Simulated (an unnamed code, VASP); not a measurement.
# Cross-check of HfO2 (amorphous HfO2) between VASP and the unnamed code, part 2 of 3

Wanted: the spread between two codes on one cell, functional and k mesh. Of the first pair: The structure shown is the start of the unnamed-code relaxation below; VASP solves that cell, so the two are compared at the walk's first step.

VASP 6.6.1 and the unnamed code.

So far. Step 4 (Comparison): The forces differ by 48 meV/Å r.m.s., which is 12.2 % of the r.m.s. force of 0.392 eV/Å (both taken over all components). Step 5 (unnamed code: relaxation, PBE): This is the run of step 2 again, met here at its other cell.

## Step 6: VASP: single point, PBE, relaxed atoms in a fixed cell, pair 2

Level of this step: PBE; plane waves and PAW (Hf_pv, O) (VASP).

The same cell, functional and mesh now go to VASP, with its own data sets.

File INCAR:

```
SYSTEM = HfO2
PREC = Accurate
ENCUT = 600
EDIFF = 1E-06
NELM = 120
ISMEAR = 0
SIGMA = 0.01
LREAL = Auto
ALGO = Normal
GGA = PE
NBANDS = 288
LASPH = .TRUE.
LORBIT = 11
LWAVE = .FALSE.
LCHARG = .FALSE.
ISIF = 2
GGA_COMPAT = .FALSE.
EFERMI = MIDGAP
NCORE = 2
```

File POSCAR:

```
HfO2
1.0
    8.9793900000     -0.1889800000     -0.0410300000
   -0.1889800000      9.3096000000      0.1989800000
   -0.0410300000      0.1989800000      9.1121200000
Hf O
22 44
Direct
    0.7530200000      0.0624200000      0.4029600000
    0.1976500000      0.6333400000      0.3980800000
    0.9165700000      0.0151900000      0.9983500000
    0.7041300000      0.2823300000      0.0944200000
    0.5906200000      0.9164500000      0.1161000000
    0.8504600000      0.2261900000      0.7188000000
    0.3245100000      0.1099500000      0.0239800000
    0.0112700000      0.5687700000      0.7296500000
    0.0168600000      0.9202500000      0.6366800000
    0.1536700000      0.0358100000      0.3353900000
    0.4846800000      0.5406900000      0.9955000000
    0.3230400000      0.7577400000      0.6949700000
    0.4484600000      0.1081800000      0.6370300000
    0.6085300000      0.4747900000      0.6838800000
    0.4531200000      0.3036600000      0.3558100000
    0.1388600000      0.4205400000      0.1348900000
    0.5992400000      0.6628300000      0.3786500000
    0.9136700000      0.3854100000      0.3835600000
    0.6856300000      0.8195700000      0.7403400000
    0.1637900000      0.7750000000      0.0603000000
    0.2499800000      0.3351700000      0.7547700000
    0.8440100000      0.6081400000      0.1003600000
    0.6086000000      0.6892400000      0.1275400000
    0.3790700000      0.8926200000      0.0513100000
    0.3301200000      0.1521100000      0.2448000000
    0.7037900000      0.2747300000      0.3260000000
    0.9026100000      0.3917800000      0.1464100000
    0.2454600000      0.5533100000      0.7466200000
    0.4849300000      0.9123800000      0.7133900000
    0.5462000000      0.1247500000      0.0419500000
    0.3956700000      0.7026700000      0.4868500000
    0.7161000000      0.9067400000      0.9376400000
    0.6365100000      0.8758900000      0.3334900000
    0.9069200000      0.2029000000      0.5097300000
    0.1769900000      0.8323500000      0.8366300000
    0.9354900000      0.8090300000      0.0787000000
    0.0292400000      0.5736400000      0.9588300000
    0.4603200000      0.3911000000      0.8382300000
    0.8229200000      0.4473400000      0.6538500000
    0.2244600000      0.9983900000      0.5494200000
    0.7865800000      0.5670900000      0.3183700000
    0.2081300000      0.8320800000      0.2827900000
    0.9555900000      0.9502500000      0.4172000000
    0.8172600000      0.2018200000      0.9342400000
    0.6247400000      0.2432300000      0.6858800000
    0.5266100000      0.0986500000      0.4369600000
    0.5188400000      0.6604300000      0.7986800000
    0.7878300000      0.0645900000      0.1769200000
    0.2951800000      0.6044900000      0.0671000000
    0.1141400000      0.7325100000      0.5802000000
    0.2317100000      0.3079900000      0.9885900000
    0.0530600000      0.6043600000      0.2280400000
    0.7133300000      0.4890400000      0.9541700000
    0.1201300000      0.0201000000      0.0924900000
    0.0343500000      0.3464700000      0.7768300000
    0.3307800000      0.2820400000      0.5569200000
    0.7721300000      0.9911900000      0.6276700000
    0.0718900000      0.2540700000      0.2904900000
    0.5157400000      0.3876000000      0.1516200000
    0.3079900000      0.1261500000      0.8062300000
    0.0648100000      0.4834700000      0.5123900000
    0.9973900000      0.0618100000      0.7937100000
    0.2913400000      0.4592600000      0.3090400000
    0.5461200000      0.4629500000      0.4770500000
    0.6869200000      0.6806100000      0.5752800000
    0.8974800000      0.7550000000      0.7573800000
```

File KPOINTS:

```
Automatic mesh
0
Gamma
1 1 1
0 0 0
```

The projector-augmented-wave data sets are Hf_pv and O (PBE family, release 64).

Command:

```sh
$ mpirun -np 8 vasp_gam
```

Numbers of over 12 decimals in the logs are rounded to 6 here.

What it wrote:

```text
[... set-up lines as in an earlier step ...]
 entering main loop
       N       E                     dE             d eps       ncg     rms          rms(c)
DAV:   1     0.502865410428E+04    0.50287E+04   -0.34448E+05   576   0.200E+03
DAV:   2    -0.339643142008E+03   -0.53683E+04   -0.51772E+04   704   0.523E+02
DAV:   3    -0.768549090316E+03   -0.42891E+03   -0.42596E+03   664   0.129E+02
DAV:   4    -0.778965843372E+03   -0.10417E+02   -0.10376E+02   664   0.214E+01
[...]
DAV:  16    -0.658922855941E+03   -0.22874E-05   -0.91127E-06   624   0.778E-03    0.105E-02
DAV:  17    -0.658922857333E+03   -0.13924E-05   -0.34091E-06   552   0.409E-03    0.752E-03
DAV:  18    -0.658922857256E+03    0.76710E-07   -0.46300E-07   384   0.164E-03
   1 F= -.65892286E+03 E0= -.65892286E+03  d E =0.000000E+00
```

From OUTCAR (step 6):

```text
  Total       68.9556111     60.0562629     54.9310606     -1.9381998     -4.4292277     -6.8609973
  in kB      145.1705438    126.4349659    115.6450043     -4.0804442     -9.3247436    -14.4442880
  external PRESSURE =     129.0835047 kB  Pullay stress =       0.0000000 kB

 POSITION                                       TOTAL-FORCE (eV/Angst)
 -----------------------------------------------------------------------------------
      6.73333      0.51898      3.65334         0.024427     -0.010338      0.005650
      1.63875      5.93800      3.74527        -0.066034     -0.015053      0.011785
      8.18641      0.16685      9.06250        -0.079316     -0.009698      0.004378
      6.26543      2.51410      0.88765         0.057450     -0.058051      0.010792
      5.12545      8.44327      1.21604         0.037680      0.032626     -0.052184
      7.56437      2.08805      6.55990         0.052926      0.049971      0.022537
      2.89214      0.96704      0.22707        -0.007238     -0.010267      0.042152
     -0.03623      5.43808      6.76137         0.063353     -0.059952     -0.031662
     -0.04864      8.69066      5.98392         0.019666     -0.060831      0.011583
      1.35933      0.37107      3.05693         0.005621     -0.053286     -0.045634
      4.20911      5.14010      9.15882         0.086262     -0.064875     -0.025492
      2.72899      7.13149      6.47017        -0.062088     -0.052073      0.004324
      3.98032      1.04912      5.80782        -0.082303      0.015745     -0.009056
      5.34644      4.44118      6.30110         0.057878     -0.023388     -0.055182
[...]
-----------------------------------------------------------------------------------
    total drift:                               -0.007700     -0.012497      0.013570

  FREE ENERGIE OF THE ION-ELECTRON SYSTEM (eV)
  ---------------------------------------------------
  free  energy   TOTEN  =      -658.9228572564 eV

  energy  without entropy=     -658.9228572564  energy(sigma->0) =     -658.92285726

[... 1 further part left out ...]
```

The run ends at a pressure of 12.91 GPa, with forces up to 0.19 eV/Å.

## Step 7: Comparison

What differs besides the data sets and the points named for the pairs above, as far as they apply: the data sets hold 836 valence electrons in the unnamed code (on its PAW soft_1 files) and 484 in VASP; the cutoff is 420 eV in the unnamed code and 600 eV in VASP (PREC = Accurate, projectors in real space). Total energies have different zeros and are not compared.

Compared:

```csv
quantity,unnamed code,VASP,difference
pressure (GPa),16.30,12.91,+3.39
gap on the k mesh (eV),3.877,3.845,+0.032
```

Forces on 7 of the 66 atoms, those with the largest forces and the largest differences (eV/Å; atoms numbered as in POSCAR):

| atom | unnamed code x, y, z | VASP x, y, z |
| --- | --- | --- |
| Hf17 | 0.009, -0.006, 0.011 | 0.103, -0.032, 0.154 |
| Hf21 | -0.017, -0.004, 0.015 | 0.023, 0.020, 0.148 |
| Hf22 | 0.004, 0.004, 0.000 | 0.149, -0.082, 0.059 |
| O43 | 0.005, 0.003, -0.007 | 0.068, 0.111, 0.061 |
| O46 | 0.005, 0.005, -0.003 | 0.049, 0.111, 0.086 |
| O53 | -0.016, -0.001, -0.004 | -0.094, 0.032, 0.116 |
| O56 | 0.004, -0.002, 0.000 | 0.116, -0.072, 0.065 |

The forces differ by 52 meV/Å r.m.s., where the r.m.s. force is 0.008 eV/Å in the unnamed code and 0.053 eV/Å in VASP: the atoms lie near their places of rest in the unnamed code, so a percentage would say little (all taken over all components). A gap on the mesh is an upper bound, since the band edges may lie between its points; neither run holds spin-orbit coupling, which can move the band edges of a compound of Hf.

## Step 8: unnamed code: relaxation, PBE

The two programs are compared at the cell with which this relaxation starts, whose forces are those of its first step. The cell compared in this pair holds 820.22 Å³, against 761.03 Å³ for the pair before.

The structure compared here is the start of the unnamed-code relaxation; VASP solves that cell, so the two are compared at the walk's first step.

File input.yaml:

```yaml
crystal:
  lattice:
    - [9.2064, -0.19375, -0.04207]
    - [-0.19375, 9.54496, 0.20401]
    - [-0.04207, 0.20401, 9.34248]
  atoms:
    - { symbol: Hf, position: [0.74533, 0.0586, 0.39804] }
    - { symbol: Hf, position: [0.18789, 0.64173, 0.40143] }
    - { symbol: Hf, position: [0.91641, 0.00613, 0.99829] }
    - { symbol: Hf, position: [0.70477, 0.28798, 0.08939] }
    - { symbol: Hf, position: [0.5979, 0.91294, 0.11563] }
    - { symbol: Hf, position: [0.85411, 0.22789, 0.72954] }
    - { symbol: Hf, position: [0.33302, 0.11175, 0.03175] }
    - { symbol: Hf, position: [0.00627, 0.56096, 0.72952] }
    - { symbol: Hf, position: [0.00067, 0.91614, 0.62506] }
    - { symbol: Hf, position: [0.14832, 0.04313, 0.32811] }
    - { symbol: Hf, position: [0.49768, 0.55389, 0.00635] }
    - { symbol: Hf, position: [0.32641, 0.74671, 0.70722] }
    - { symbol: Hf, position: [0.42531, 0.0983, 0.623] }
    - { symbol: Hf, position: [0.59441, 0.42728, 0.66056] }
    - { symbol: Hf, position: [0.43488, 0.31578, 0.34759] }
    - { symbol: Hf, position: [0.13963, 0.42702, 0.13219] }
    - { symbol: Hf, position: [0.60496, 0.66362, 0.39317] }
    - { symbol: Hf, position: [0.91049, 0.37554, 0.37727] }
    - { symbol: Hf, position: [0.67883, 0.81308, 0.73855] }
    - { symbol: Hf, position: [0.17819, 0.77944, 0.06761] }
    - { symbol: Hf, position: [0.26167, 0.34124, 0.77299] }
    - { symbol: Hf, position: [0.85626, 0.60889, 0.10794] }
    - { symbol: O, position: [0.61142, 0.69545, 0.1349] }
    - { symbol: O, position: [0.38169, 0.90362, 0.07046] }
    - { symbol: O, position: [0.32455, 0.15514, 0.24639] }
    - { symbol: O, position: [0.72717, 0.25942, 0.29884] }
    - { symbol: O, position: [0.91283, 0.40104, 0.15184] }
    - { symbol: O, position: [0.23424, 0.54982, 0.73489] }
    - { symbol: O, position: [0.48453, 0.90445, 0.66716] }
    - { symbol: O, position: [0.55107, 0.12595, 0.0546] }
    - { symbol: O, position: [0.39053, 0.67718, 0.47601] }
    - { symbol: O, position: [0.7161, 0.90448, 0.93173] }
    - { symbol: O, position: [0.62617, 0.87514, 0.33728] }
    - { symbol: O, position: [0.87272, 0.21186, 0.51663] }
    - { symbol: O, position: [0.20207, 0.8237, 0.84896] }
    - { symbol: O, position: [0.95239, 0.80214, 0.05355] }
    - { symbol: O, position: [0.02127, 0.55423, 0.94749] }
    - { symbol: O, position: [0.46777, 0.4249, 0.83384] }
    - { symbol: O, position: [0.80833, 0.44053, 0.70187] }
    - { symbol: O, position: [0.21934, 0.03314, 0.5376] }
    - { symbol: O, position: [0.79523, 0.57849, 0.31695] }
    - { symbol: O, position: [0.19705, 0.83725, 0.28845] }
    - { symbol: O, position: [0.95715, 0.96953, 0.41544] }
    - { symbol: O, position: [0.83181, 0.20137, 0.94573] }
    - { symbol: O, position: [0.62796, 0.22191, 0.69949] }
    - { symbol: O, position: [0.53252, 0.12837, 0.44048] }
    - { symbol: O, position: [0.50419, 0.69817, 0.8384] }
    - { symbol: O, position: [0.78952, 0.0317, 0.17541] }
    - { symbol: O, position: [0.29682, 0.60103, 0.06407] }
    - { symbol: O, position: [0.12822, 0.74978, 0.58197] }
    - { symbol: O, position: [0.23454, 0.30838, 0.99337] }
    - { symbol: O, position: [0.06958, 0.61515, 0.21241] }
    - { symbol: O, position: [0.71215, 0.48934, 0.99121] }
    - { symbol: O, position: [0.1215, 0.02426, 0.08582] }
    - { symbol: O, position: [0.04897, 0.33667, 0.74674] }
    - { symbol: O, position: [0.3697, 0.31109, 0.58306] }
    - { symbol: O, position: [0.76957, 0.96188, 0.60598] }
    - { symbol: O, position: [0.06776, 0.25503, 0.29777] }
    - { symbol: O, position: [0.50875, 0.3838, 0.15281] }
    - { symbol: O, position: [0.33176, 0.13697, 0.81495] }
    - { symbol: O, position: [0.03238, 0.5077, 0.50031] }
    - { symbol: O, position: [0.97819, 0.04577, 0.78668] }
    - { symbol: O, position: [0.27417, 0.45512, 0.31375] }
    - { symbol: O, position: [0.57426, 0.44986, 0.44537] }
    - { symbol: O, position: [0.65316, 0.6541, 0.59842] }
    - { symbol: O, position: [0.89274, 0.74767, 0.73184] }
kpoints:
  mp_grid: { grid: [1, 1, 1] }
hamiltonian:
  xc: pbe
  pseudopotentials: { kind: paw, paw: { folder: soft_1 } }
scf:
  occupations: { method: fixed }
output:
  forces: true
  eigenvalues: true
  stress: true
relax:
  f_tol: 0.05
  max_steps: 70
```

Command:

```sh
$ dft run input.yaml --threads 4 --pin off --max-ram 8192MiB --backend cpu --events-out ev --progress --plain --runs-dir out
```

What it wrote:

```text
[...]
Crystal: 66 atoms, lattice volume = 820.220 Å³
Basis set: ecut = 420 eV, 16041 PW (Γ), exchange–correlation on 128×128×128 points (8 copies of the dense FFT grid, shifted against one another)
Bands: 502, of which v1, the nominal top of the filled ones, is band 418 counted from 1 (417 counted from 0)
Symmetry: 1 space group operations
[...]
k-points: 1
[...]
- { symbol: O, position: [0.380572, 0.898514, 0.065423] }
    - { symbol: O, position: [0.324580, 0.155730, 0.248499] }
    - { symbol: O, position: [0.707612, 0.267923, 0.308339] }
    - { symbol: O, position: [0.909281, 0.392937, 0.148164] }
    - { symbol: O, position: [0.243882, 0.547168, 0.732615] }
    - { symbol: O, position: [0.485882, 0.906848, 0.690337] }
    - { symbol: O, position: [0.546854, 0.125576, 0.050629] }
[...]
- { symbol: O, position: [0.280919, 0.455699, 0.316933] }
    - { symbol: O, position: [0.563110, 0.455820, 0.468687] }
    - { symbol: O, position: [0.678693, 0.673780, 0.576709] }
    - { symbol: O, position: [0.899504, 0.755612, 0.741003] }
```

It took 1.9 min on 4 threads of Intel Xeon Platinum 8488C (Sapphire Rapids), shared host; peak memory 1.5 GiB.

(Part 2 of 3 ends here.)

[Lines on the potential files, build, host, timing and source positions are cut from VASP's logs without a mark.]

[Logs are printed without paths, hosts, clocks, repeated set-up lines and the standing remarks that a program may print on its own settings, such as how far it seeks lower states.]

[Hosts, paths, dates, database ids (printed as entryN), source tags and the programs' standing remarks are cut or masked in the printed files.]

[VASP runs that did not converge can be left out without a line of their own.]
